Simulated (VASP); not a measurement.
Calculation: PBE GGA, VASP's PBE PAW potentials (set 64) (plane waves; VASP 6.6.1).

Input for VASP

KPOINTS:
```
Regular mesh
0
gamma
  7 7 7
```

### INCAR
```
! general
SYSTEM=Na2S
PREC  =Accurate
ENCUT =300
LREAL =F
LASPH =T   ! aspherical one-centre terms
NBANDS=10

! electronic loop
EDIFF =1E-6   ! SCF stop (eV)
NELM  =100   ! most electronic steps
ALGO  =Normal   ! blocked Davidson

! smearing
ISMEAR=0   ! Gaussian
SIGMA =0.01   ! width (eV)

! functional
GGA   =PE   ! PBE

! ions
ISIF  =2   ! forces and stress, cell fixed

! output
LWAVE =F
LCHARG=F
```

POSCAR:
```
Na2S
3.2540290
  0.0000000000   1.0000000000   1.0000000000
  1.0000000000   0.0000000000   1.0000000000
  1.0000000000   1.0000000000   0.0000000000
Na S
2 1
Cartesian
  0.5000000000   0.5000000000   0.5000000000
  1.5000000000   1.5000000000   1.5000000000
  0.0000000000   0.0000000000   0.0000000000
```

POTCAR, in this order: Na_pv S (PBE.64 set). Program: vasp_std.

Task: What will the output report for the number of irreducible k-points (NKPTS), largest plane-wave count, number of space-group operations, FFT grid (NGX, NGY, NGZ)?

Result: 
```
Item                                           Value
--------------------------------------  ------------
number of irreducible k-points (NKPTS)            20
largest plane-wave count                         869
number of space-group operations                  48
FFT grid (NGX, NGY, NGZ)                28 × 28 × 28
```

The structure comes from a computed database's Na2S entry; how it stands against other phases isn't given here. The cell was not relaxed at this level. The run is one of a series of settings (NBANDS = 10 against the base run), some of them coarse on purpose. VASP warned that the highest band is occupied. Here the 10 bands just hold the 20 electrons of an insulator, which is enough for the ground state but leaves no empty band to read a gap from.
